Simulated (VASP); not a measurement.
# ZrGe (Fm-3m) in VASP: a series of runs, part 2 of 2

VASP 6.6.1.

### Step 4. Single point, revPBE

Contents of INCAR:

```
PREC = Accurate
ENCUT = 500
EDIFF = 1E-6
ISMEAR = -1
SIGMA = 0.1
LREAL = False
LASPH = True
NELM = 120
ALGO = Normal
ISIF = 2
LWAVE = False
LCHARG = True
GGA = RE
LELF = True
LVHAR = True
NBANDS = 20
GGA_COMPAT = False
```

Contents of KPOINTS:

```
Automatic mesh
0
Gamma
  6 6 6
```

Contents of POSCAR:

```
ZrGe
1.0
    0.0000000000      2.6340950000      2.6340950000
    2.6340950000      0.0000000000      2.6340950000
    2.6340950000      2.6340950000      0.0000000000
Zr Ge
1 1
Direct
    0.0000000000      0.0000000000      0.0000000000
    0.5000000000      0.5000000000      0.5000000000
```

Potentials or basis: VASP PAW PBE potentials, release 64 (Zr_sv, Ge_d).

The run is started by

```
cat potpaw_PBE.64/Zr_sv/POTCAR potpaw_PBE.64/Ge_d/POTCAR > POTCAR
mpirun -np 1 vasp_std > vasp.out
```

OUTCAR:

```text
PREC = Accurate
   ENCUT = 500
   EDIFF = 1E-6
   ISMEAR = -1
   LREAL = False
   LASPH = True
   NELM = 120
   ISIF = 2
   GGA = RE

 ion  position               nearest neighbor table
   1  0.000  0.000  0.000-   2 2.63   2 2.63   2 2.63   2 2.63   2 2.63   2 2.63
   2  0.500  0.500  0.500-   1 2.63   1 2.63   1 2.63   1 2.63   1 2.63   1 2.63

  LATTYP: Found a face centered cubic cell.
 ALAT       =     5.2681900000

  Lattice vectors:

 A1 = (   0.0000000000,   2.6340950000,   2.6340950000)
 A2 = (   2.6340950000,   0.0000000000,   2.6340950000)
 A3 = (   2.6340950000,   2.6340950000,   0.0000000000)

Analysis of symmetry for initial positions (statically):
=====================================================================
 Subroutine PRICEL returns:
 Original cell was already a primitive cell.

 Routine SETGRP: Setting up the symmetry group for a
 face centered cubic supercell.

 Subroutine GETGRP returns: Found 48 space group operations
 (whereof 48 operations were pure point group operations)
[... 148 lines left out ...]
  ext. energy  EPLUGINS =         0.00000000
  ---------------------------------------------------
  free energy    TOTEN  =       -13.59644653 eV

  energy without entropy =      -13.58107038  energy(sigma->0) =      -13.58875846

 E-fermi :   9.3249     XC(G=0): -11.7177

 val. band max:        9.2989553103   @ k =   0.3333   0.3333   0.0000
 cond. band min:       9.4618953023   @ k =   0.0000   0.0000   0.0000
 fundamental gap:      0.1629399920
 Fermi energy:         9.3249001169

 k-point     1 :       0.0000    0.0000    0.0000
  band No.  band energies     occupation
      1     -39.4024      2.00000
      2     -17.4067      2.00000
      3     -17.4067      2.00000
      4     -17.4067      2.00000
      5     -14.6308      2.00000
      6     -14.6308      2.00000
[... 357 lines left out ...]
     19      19.0515      0.00000
     20      20.9981      0.00000

------------------------ aborting loop because EDIFF is reached ----------------------------------------

  FORCE on cell =-STRESS in cart. coord.  units (eV):
  Direction    XX          YY          ZZ          XY          YZ          ZX
  --------------------------------------------------------------------------------------
  -------------------------------------------------------------------------------------
  Total        4.1886551      4.1886551      4.1886551     -0.0000000     -0.0000000      0.0000000
  in kB      183.5950146    183.5950146    183.5950146     -0.0000000     -0.0000000      0.0000000
  external PRESSURE =     183.5950146 kB  Pullay stress =       0.0000000 kB

 VOLUME and BASIS-vectors are now :
 -----------------------------------------------------------------------------
  energy-cutoff  :      500.00
  volume of cell :       36.55
      direct lattice vectors                 reciprocal lattice vectors
     0.000000000  2.634095000  2.634095000    -0.189818515  0.189818515  0.189818515
     2.634095000  0.000000000  2.634095000     0.189818515 -0.189818515  0.189818515
     2.634095000  2.634095000  0.000000000     0.189818515  0.189818515 -0.189818515

 POSITION                                       TOTAL-FORCE (eV/Angst)
 -----------------------------------------------------------------------------------
      0.00000      0.00000      0.00000         0.000000      0.000000      0.000000
      2.63409      2.63409      2.63409        -0.000000     -0.000000     -0.000000
 -----------------------------------------------------------------------------------
    total drift:                                0.000000      0.000000      0.000000

  FREE ENERGIE OF THE ION-ELECTRON SYSTEM (eV)
  ---------------------------------------------------
  free  energy   TOTEN  =       -13.5964465297 eV

  energy  without entropy=      -13.5810703827  energy(sigma->0) =      -13.58875846
```

Wall time 35 s (1 thread of AMD EPYC 7R13, shared host); peak memory 0.13 GiB.

Results:

```yaml
Free_energy: -13.5964 eV
Pressure: 18.4 GPa
Band_gap_on_the_k_mesh: zero (band 13 reaches 9.77 eV, above the bottom of band 14 at 9.14 eV)
```

Levels at points of the mesh, in eV from the Fermi level:
```csv
k point,band 11,band 12,band 13,band 14,band 15,band 16
"(0.00, 0.00, 0.00)",0.14,0.14,0.14,1.08,1.08,2.63
"(0.50, 0.00, 0.00)",-5.27,-2.42,-2.42,2.70,2.70,3.80
"(0.50, 0.50, 0.00)",-2.88,-1.96,0.45,0.45,2.24,3.50
```

Caveat: the PAW data sets were made with another functional, which shifts forces and pressure a little.

### Step 5. Single point, PBE+U

Contents of INCAR:

```
SYSTEM = ZrGe
PREC = Accurate
ENCUT = 500
EDIFF = 1E-6
ISMEAR = -1
SIGMA = 0.1
LREAL = .FALSE.
LASPH = .TRUE.
NELM = 200
ALGO = Normal
ISIF = 2
LWAVE = .FALSE.
LCHARG = .TRUE.
LMAXMIX = 4
LDAU = .TRUE.
LDAUTYPE = 2
LDAUL = 2 -1
LDAUU = 6 0
LDAUJ = 0 0
LDAUPRINT = 1
GGA = PE
LELF = .TRUE.
LVHAR = .TRUE.
ISYM = 0
NBANDS = 20
GGA_COMPAT = .FALSE.
```

Contents of KPOINTS:

```
Automatic mesh
0
G
  6 6 6
  0 0 0
```

POSCAR is that of step 4.

The run is started by

```
cat potpaw_PBE.64/Zr_sv/POTCAR potpaw_PBE.64/Ge_d/POTCAR > POTCAR
mpirun -np 1 vasp_std > vasp.out
```

It took 3 min on 1 thread of AMD EPYC 7R13, shared host; peak memory 0.18 GiB.

It converged, with:

| Item | Value |
| --- | --- |
| Free energy | -10.2993 eV |
| Pressure | 28.6 GPa |
| Band gap on the k mesh | zero (band 13 reaches 10.51 eV, above the bottom of band 14 at 9.65 eV) |

Levels at points of the mesh, in eV from the Fermi level:
| k point | band 9 | band 10 | band 11 | band 12 | band 13 | band 14 | band 15 | band 16 | band 17 | band 18 |
| --- | --- | --- | --- | --- | --- | --- | --- | --- | --- | --- |
| (0.00, 0.00, 0.00) | -23.81 | -11.14 | 0.68 | 0.68 | 0.68 | 1.26 | 1.26 | 2.29 | 2.29 | 2.29 |
| (0.50, 0.00, 0.00) | -23.79 | -8.04 | -5.57 | -2.38 | -2.38 | 3.45 | 3.45 | 4.26 | 4.28 | 7.85 |
| (0.00, 0.50, 0.00) | -23.79 | -8.04 | -5.57 | -2.38 | -2.38 | 3.45 | 3.45 | 4.26 | 4.28 | 7.85 |
| (0.00, 0.00, 0.50) | -23.79 | -8.04 | -5.57 | -2.38 | -2.38 | 3.45 | 3.45 | 4.26 | 4.28 | 7.85 |
| (0.50, 0.50, 0.50) | -23.79 | -8.04 | -5.57 | -2.38 | -2.38 | 3.45 | 3.45 | 4.26 | 4.28 | 7.85 |
| (0.50, 0.50, 0.00) | -23.79 | -9.00 | -3.39 | -1.67 | 0.02 | 0.02 | 2.47 | 4.41 | 4.45 | 4.45 |
| (0.00, 0.50, 0.50) | -23.79 | -9.00 | -3.39 | -1.67 | 0.02 | 0.02 | 2.47 | 4.41 | 4.45 | 4.45 |
| (0.50, 0.00, 0.50) | -23.79 | -9.00 | -3.39 | -1.67 | 0.02 | 0.02 | 2.47 | 4.41 | 4.45 | 4.45 |

Eigenvalues of the final occupation matrices:
```
    site  spin  trace               eigenvalues
site 1 d     1   0.75  0.09 0.09 0.09 0.24 0.24
site 1 d     2   0.75  0.09 0.09 0.09 0.24 0.24
```

Caveat: U without spin polarisation on a metal has little footing; the U is typed as a test and isn't derived for this compound.

### Step 6. Summary

```csv
level,U,gap on the mesh (eV),pressure (GPa)
PBE,-,none,16.4
revPBE,-,none,18.4
PBE+U,Zr d U = 6.0 eV,none,28.6
```

Alike in all rows: task single point; potentials or basis VASP PAW PBE potentials, release 64 (Zr_sv, Ge_d); no spin polarisation; cell as given; k mesh 6 × 6 × 6; cutoff (eV) 500; smearing fermi-dirac 0.1 eV.

Every run on the cell as given and a fine mesh finds a metal. The pressure there spans 16.4 GPa (PBE) to 28.6 GPa (PBE+U); a positive pressure means that this level wants a larger cell, a negative one a smaller.

Caveats: the PAW data sets were made with another functional, which shifts forces and pressure a little (some runs); U without spin polarisation on a metal has little footing (some runs); the U is typed as a test and isn't derived for this compound (some runs).

Total energies depend on the potentials used, so only differences within one code and one set of settings carry meaning.
